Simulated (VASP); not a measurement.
# LaGeSe (a cell with a defect) in VASP: single point with PBE

Aim: the single point of LaGeSe (a cell with a defect) with PBE.

Program: VASP 6.6.1. These are calculated values, not measurements. Logs are shortened: lines on timing, memory, paths and dates and some standing lists are left out, and cuts for length are marked.

## Step 1: The structure

The cell holds a defect, 6 atoms: a = 4.241 Å, b = 4.112 Å, c = 9.405 Å, α = 76.46°, β = 74.36°, γ = 85.77°.

The cell was built by a generator and needn't be a form met in nature.

## Step 2: Single point, PBE, collinear spin, zero start

Contents of INCAR:

```
SYSTEM = LaGeSe
PREC = Accurate
ENCUT = 520
EDIFF = 1E-6
ISMEAR = -1
SIGMA = 0.0288
LREAL = .False.
LASPH = .True.
NELM = 150
ALGO = Normal
ISIF = 2
LWAVE = .False.
LCHARG = .True.
ISPIN = 2
MAGMOM = 0 0 0 0 0 0
LORBIT = 11
LMAXMIX = 6
GGA = PE
LELF = .True.
LVHAR = .True.
NELECT = 61.0
NBANDS = 44
```

Contents of KPOINTS:

```
Automatic mesh
0
Gamma
  5 5 2
  0 0.5 0
```

Contents of POSCAR:

```
LaGeSe
1.0
    0.1542700000      4.2380700000     -0.0617280000
    4.1093200000      0.1542700000      0.0036390000
    2.1238830000      2.3303940000     -8.8607290000
Ge La Se
2 2 2
Direct
    0.4323550000      0.9558130000      0.9778530000
    0.1708110000      0.2067520000      0.7106990000
    0.0490060000      0.5202020000      0.9539640000
    0.8005330000      0.8607530000      0.3134850000
    0.3478450000      0.3228790000      0.4085290000
    0.6640810000      0.6319580000      0.6040240000
```

Potentials or basis: VASP PAW PBE potentials, release 64 (Ge_d, La, Se).

Started as:

```
$ cat potpaw_PBE.64/Ge_d/POTCAR potpaw_PBE.64/La/POTCAR potpaw_PBE.64/Se/POTCAR > POTCAR
$ mpirun -np 1 vasp_std > vasp.out
```

OUTCAR:

```text
SYSTEM = LaGeSe
   PREC = Accurate
   ENCUT = 520
   EDIFF = 1E-6
   ISMEAR = -1
   LREAL = .False.
   LASPH = .True.
   NELM = 150
   ISIF = 2
   ISPIN = 2
   LORBIT = 11
   GGA = PE
   NELECT = 61.0

 ion  position               nearest neighbor table
   1  0.432  0.956  0.978-   3 2.59   3 2.73   3 3.05
   2  0.171  0.207  0.711-   6 2.65   5 2.67   3 2.79   3 3.17
   3  0.049  0.520  0.954-   1 2.59   1 2.73   2 2.79   1 3.05   2 3.17
   4  0.801  0.861  0.313-   6 2.59   5 2.73   5 2.86
   5  0.348  0.323  0.409-   2 2.67   4 2.73   4 2.86
   6  0.664  0.632  0.604-   4 2.59   2 2.65

  LATTYP: Found a triclinic cell.
 ALAT       =     4.1122163535
 B/A-ratio  =     1.4886423583
 C/A-ratio  =     2.2412112015
 COS(alpha) =     0.0093866648
 COS(beta)  =     0.2049481289
 COS(gamma) =     0.7228993102

  Lattice vectors:

 A1 = (  -4.1093200000,  -0.1542700000,  -0.0036390000)
 A2 = (  -4.2635900000,  -4.3923400000,   0.0580890000)
 A3 = (  -1.9696130000,   1.9076760000,   8.7990010000)

Analysis of symmetry for initial positions (statically):
=====================================================================
 Subroutine PRICEL returns:
 Original cell was already a primitive cell.

 Routine SETGRP: Setting up the symmetry group for a
 triclinic supercell.

 Subroutine GETGRP returns: Found  1 space group operations
 (whereof  1 operations were pure point group operations)
 out of a pool of  2 trial point group operations.

The static configuration has the point symmetry C_1 .

Analysis of symmetry for dynamics (positions and initial velocities):
=====================================================================
 Subroutine PRICEL returns:
 Original cell was already a primitive cell.

 Routine SETGRP: Setting up the symmetry group for a
 triclinic supercell.

 Subroutine GETGRP returns: Found  1 space group operations
 (whereof  1 operations were pure point group operations)
 out of a pool of  2 trial point group operations.

The dynamic configuration has the point symmetry C_1 .

Analysis of structural, dynamic, and magnetic symmetry:
=====================================================================
 Subroutine PRICEL returns:
 Original cell was already a primitive cell.

 Routine SETGRP: Setting up the symmetry group for a
 triclinic supercell.

 Subroutine GETGRP returns: Found  1 space group operations
 (whereof  1 operations were pure point group operations)
 out of a pool of  2 trial point group operations.

The overall configuration has the point symmetry C_1 .

 Subroutine INISYM returns: Found  1 space group operations
 (whereof  1 operations are pure point group operations),
 and found     1 'primitive' translations

----------------------------------------------------------------------------------------

                                     Primitive cell

  volume of cell :     153.5645

  direct lattice vectors                    reciprocal lattice vectors
     0.154270000  4.238070000 -0.061728000    -0.008956662  0.237159702  0.060226720
     4.109320000  0.154270000  0.003639000     0.243601554 -0.008047706  0.056273798
     2.123883000  2.330394000 -8.860729000     0.000162441 -0.001655471 -0.113253988

  length of vectors
     4.241326078  4.112216353  9.405005774     0.244851392  0.250146404  0.113266203

  position of ions in fractional coordinates (direct lattice)
     0.432355000  0.955813000  0.977853000
     0.170811000  0.206752000  0.710699000
     0.049006000  0.520202000  0.953964000
     0.800533000  0.860753000  0.313485000
     0.347845000  0.322879000  0.408529000
     0.664081000  0.631958000  0.604024000

  ion indices of the primitive-cell ions
   primitive index   ion index
                 1           1
                 2           2
                 3           3
                 4           4
                 5           5
                 6           6

----------------------------------------------------------------------------------------

 KPOINTS: Automatic mesh

Automatic generation of k-mesh.
 Grid dimensions read from file:
 generate k-points for:    5    5    2

 Generating k-lattice:

  Cartesian coordinates                     Fractional coordinates (reciprocal lattice)
    -0.001791332  0.047431940  0.012045344     0.200000000  0.000000000 -0.000000000
     0.048720311 -0.001609541  0.011254760     0.000000000  0.200000000  0.000000000
     0.000081220 -0.000827735 -0.056626994     0.000000000 -0.000000000  0.500000000

  Length of vectors
     0.048970278  0.050029281  0.056633101

  Shift w.r.t. Gamma in fractional coordinates (k-lattice)
     0.000000000  0.500000000  0.000000000

 Subroutine IBZKPT returns following result:
 ===========================================

 Found     26 irreducible k-points:

 Following reciprocal coordinates:
            Coordinates               Weight
 -0.000000  0.100000 -0.000000      2.000000
  0.200000  0.100000  0.000000      2.000000
  0.400000  0.100000 -0.000000      2.000000
 -0.400000  0.100000  0.000000      2.000000
 -0.200000  0.100000 -0.000000      2.000000
 -0.000000  0.300000 -0.000000      2.000000
[... 16 lines left out ...]
 -0.200000  0.300000  0.500000      2.000000
 -0.000000  0.500000  0.500000      1.000000
 [... further k-points ...]
   k-points           NKPTS =     26   k-points in BZ     NKDIM =     26   number of bands    NBANDS=     44
   number of dos      NEDOS =    301   number of ions     NIONS =      6
   total plane-waves  NPLWV =  71680
   dimension x,y,z NGX =    32 NGY =   32 NGZ =   70
   dimension x,y,z NGXF=    64 NGYF=   64 NGZF=  140
   ions per type =               2   2   2
   NGX,Y,Z   is equivalent  to a cutoff of  12.54, 12.94, 12.37 a.u.
   NGXF,Y,Z  is equivalent  to a cutoff of  25.09, 25.87, 24.75 a.u.
 SYSTEM =  LaGeSe
   PREC   = accura    normal or accurate (medium, high low for compatibility)
   ISTART =      0    job   : 0-new  1-cont  2-samecut
   ICHARG =      2    charge: 1-file 2-atom 10-const
   ISPIN  =      2    spin polarized calculation?
   LNONCOLLINEAR =      F non collinear calculations
   LSORBIT =      F    spin-orbit coupling
   LASPH  =      T    aspherical Exc in radial PAW
   ENCUT  =  520.0 eV  38.22 Ry    6.18 a.u.   7.89  7.65 17.49*2*pi/ulx,y,z
   NELM   =    150;   NELMIN=  2; NELMDL= -5     # of ELM steps
   EDIFF  = 0.1E-05   stopping-criterion for ELM
   LREAL  =      F    real-space projection
   EDIFFG = 0.1E-04   stopping-criterion for IOM
   NSW    =      0    number of steps for IOM
   IBRION =     -1    ionic relax: 0-MD 1-quasi-New 2-CG
   NFREE  =      0    steps in history (QN), initial steepest desc. (CG)
   ISIF   =      2    stress and relaxation
   ISYM   =      2    0-nonsym 1-usesym 2-fastsym
   POTIM  = 0.5000    time-step for ionic-motion
   TEBEG  =    0.0;   TEEND  =   0.0 temperature during run
   PSTRESS=    0.0 pullay stress
   NELECT =      61.0000    total number of electrons
   NUPDOWN=      -1.0000    fix difference up-down
   EMIN   =  10.00;   EMAX   =-10.00  energy-range for DOS
   EFERMI =   0.00;   METHOD = LEGACY
   ISMEAR =    -1;   SIGMA  =   0.03  broadening in eV -4-tet -1-fermi 0-gaus
   EFERMI_NEDOS =   21; number of points for ismear=-14 and -15
   IALGO  =     38    algorithm
   IMIX   =      4    mixing-type and parameters
     AMIX     =   0.40;   BMIX     =  1.00
     AMIX_MAG =   1.60;   BMIX_MAG =  1.00
  volume/ion in A,a.u.               =      25.59       172.72
  Fermi-wavevector in a.u.,A,eV,Ry     =   1.203431  2.274155 19.704587  1.448246
  Thomas-Fermi vector in A             =   2.339185
   LORBIT       =     11    0 simple, 1 ext, 2 COOP (PROOUT), +10 PAW based schemes
   GGA     = PE    functional components
   LHFCALC =     F    Hartree Fock is set to
   AEXX    =    0.0000 exact exchange contribution
   IVDW    =     0    specifies the selected vdW correction
   LEPSILON=     F    determine dielectric tensor
   LRPA    =     F    only Hartree local field effects (RPA)
 spin polarized calculation
  energy-cutoff  :      520.00
  volume of cell :      153.56
 maximum number of plane-waves:      4155
   NGX = 15   NGY = 15   NGZ = 35

 number of electron      62.0000000 magnetization       0.0000000

 number of electron      60.9999997 magnetization      -0.0000043

 Free energy of the ion-electron system (eV)
  ---------------------------------------------------
  ext. energy  EPLUGINS =         0.00000000
  ---------------------------------------------------
  free energy    TOTEN  =       -34.58784800 eV

  energy without entropy =      -34.58081972  energy(sigma->0) =      -34.58433386

 E-fermi :   6.3289     XC(G=0):  -9.8785

 val. band max:        6.2755923105   @ k =   0.4000   0.5000  -0.0000
 cond. band min:       6.3499056584   @ k =  -0.2000   0.3000   0.5000
 fundamental gap:      0.0743133479
 Fermi energy:         6.3288558482

 spin component 1

 k-point     1 :      -0.0000    0.1000   -0.0000
  band No.  band energies     occupation
      1     -25.9619      1.00000
      2     -25.7488      1.00000
      3     -18.5152      1.00000
      4     -18.5013      1.00000
      5     -18.4857      1.00000
      6     -18.4622      1.00000
[... 34 lines left out ...]
     41       8.9779      0.00000
     42       9.0109      0.00000

 k-point     2 :       0.2000    0.1000    0.0000
  band No.  band energies     occupation
      1     -25.9560      1.00000
      2     -25.7426      1.00000
      3     -18.5146      1.00000
      4     -18.5016      1.00000
      5     -18.4856      1.00000
      6     -18.4626      1.00000
[... 979 lines left out ...]
     41       9.0058      0.00000
     42       9.0581      0.00000

 k-point    24 :      -0.0000    0.5000    0.5000
  band No.  band energies     occupation
      1     -25.9311      1.00000
      2     -25.7241      1.00000
      3     -18.5143      1.00000
      4     -18.5021      1.00000
      5     -18.4828      1.00000
      6     -18.4619      1.00000
[... 34 lines left out ...]
     41       9.0004      0.00000
     42       9.0394      0.00000

 [... further k-points ...]

 spin component 2

 k-point     1 :      -0.0000    0.1000   -0.0000
  band No.  band energies     occupation
      1     -25.9617      1.00000
      2     -25.7489      1.00000
      3     -18.5151      1.00000
      4     -18.5013      1.00000
      5     -18.4857      1.00000
      6     -18.4622      1.00000
[... 34 lines left out ...]
     41       8.9784      0.00000
     42       9.0121      0.00000

 k-point     2 :       0.2000    0.1000    0.0000
  band No.  band energies     occupation
      1     -25.9558      1.00000
      2     -25.7427      1.00000
      3     -18.5146      1.00000
      4     -18.5016      1.00000
      5     -18.4856      1.00000
      6     -18.4626      1.00000
[... 979 lines left out ...]
     41       9.0065      0.00000
     42       9.0562      0.00000

 k-point    24 :      -0.0000    0.5000    0.5000
  band No.  band energies     occupation
      1     -25.9309      1.00000
      2     -25.7242      1.00000
      3     -18.5143      1.00000
      4     -18.5021      1.00000
      5     -18.4828      1.00000
      6     -18.4619      1.00000
[... 34 lines left out ...]
     41       9.0004      0.00000
     42       9.0397      0.00000

 [... further k-points ...]

 [bands above 42 left out]

------------------------ aborting loop because EDIFF is reached ----------------------------------------

  FORCE on cell =-STRESS in cart. coord.  units (eV):
  Direction    XX          YY          ZZ          XY          YZ          ZX
  --------------------------------------------------------------------------------------
  -------------------------------------------------------------------------------------
  Total        4.4252134     -6.2660987     -0.1121954     -0.5681936     -0.8971863     -2.4693756
  in kB       46.1693864    -65.3758157     -1.1705631     -5.9281093     -9.3605744    -25.7636294
  external PRESSURE =      -6.7923308 kB  Pullay stress =       0.0000000 kB

 VOLUME and BASIS-vectors are now :
 -----------------------------------------------------------------------------
  energy-cutoff  :      520.00
  volume of cell :      153.56
      direct lattice vectors                 reciprocal lattice vectors
     0.154270000  4.238070000 -0.061728000    -0.008956662  0.237159702  0.060226720
     4.109320000  0.154270000  0.003639000     0.243601554 -0.008047706  0.056273798
     2.123883000  2.330394000 -8.860729000     0.000162441 -0.001655471 -0.113253988

 POSITION                                       TOTAL-FORCE (eV/Angst)
 -----------------------------------------------------------------------------------
      6.07129      4.25859     -8.68770         0.954795      2.951008     -0.959269
      2.38540      2.41201     -6.30710        -0.822440      0.149248      2.080185
      4.17134      2.51105     -8.45395        -0.069133     -2.555683      0.465890
      4.32641      4.25605     -2.82399        -0.282728      1.285800      2.431116
      2.24814      2.47604     -3.64016         0.169745     -1.966412      0.422202
      3.98224      4.31953     -5.39079         0.049761      0.136040     -4.440122
 -----------------------------------------------------------------------------------
    total drift:                                0.001688     -0.000457      0.001141

  FREE ENERGIE OF THE ION-ELECTRON SYSTEM (eV)
  ---------------------------------------------------
  free  energy   TOTEN  =       -34.5878479953 eV

  energy  without entropy=      -34.5808197168  energy(sigma->0) =      -34.58433386

 total charge

# of ion       s       p       d       f       tot
--------------------------------------------------
    1        1.220   1.165   9.986   0.000  12.371
    2        1.276   0.804  10.021   0.000  12.102
    3        2.029   5.588   0.938   0.169   8.724
    4        2.029   5.632   0.765   0.191   8.617
    5        1.465   2.360   0.031   0.000   3.856
    6        1.480   2.290   0.032   0.000   3.802
--------------------------------------------------
tot          9.500  17.839  21.773   0.360  49.471

 magnetization (x)

# of ion       s       p       d       f       tot
--------------------------------------------------
    1        0.000  -0.000   0.000   0.000  -0.000
    2        0.000  -0.000  -0.000   0.000  -0.000
    3       -0.000   0.000   0.000  -0.000   0.000
    4       -0.000   0.000  -0.000   0.000   0.000
    5       -0.000   0.000  -0.000   0.000   0.000
    6       -0.000   0.000  -0.000   0.000   0.000
--------------------------------------------------
tot         -0.000  -0.000  -0.000   0.000   0.000
```

Run time: 4.2 min. Hardware: 1 thread of Intel Xeon 6975P-C (Granite Rapids), shared host; peak memory 0.49 GiB.

What came out:

| Property | Result |
| --- | --- |
| Free energy | -34.5878 eV |
| Largest force | 4.442 eV/Å |
| Band gap on the k mesh | none (metal or under the smearing width) |
| Net moment | 0.00 μB per cell |
| Valence electrons inside the program's atomic spheres | Ge 12.37, 12.10; La 8.72, 8.62; Se 3.86, 3.80 |

Forces in eV/Å, atoms in the order of the input:
```
Ge   0.955  2.951 -0.959
Ge  -0.822  0.149  2.080
La  -0.069 -2.556  0.466
La  -0.283  1.286  2.431
Se   0.170 -1.966  0.422
Se   0.050  0.136 -4.440
```

Levels at points of the mesh, in eV from the Fermi level:
Spin up:
```
           k point  band 29  band 30  band 31  band 32  band 33  band 34
(0.00, 0.50, 0.00)    -1.15    -1.01    -0.10     0.47     0.98     1.85
(0.00, 0.50, 0.50)    -1.21    -0.95    -0.68     0.22     1.41     1.53
```
Spin down:
```
           k point  band 27  band 28  band 29  band 30  band 31  band 32  band 33  band 34  band 35  band 36
(0.00, 0.50, 0.00)    -1.91    -1.65    -1.15    -1.01    -0.10     0.47     0.98     1.85     2.02     2.14
(0.00, 0.50, 0.50)    -2.10    -1.62    -1.21    -0.95    -0.68     0.22     1.41     1.53     2.08     2.24
```

Caveat: the cell carries a net charge on a neutralising background, which shifts energy and pressure; the cell is charged against a uniform background, so pressure and absolute levels hang on convention.
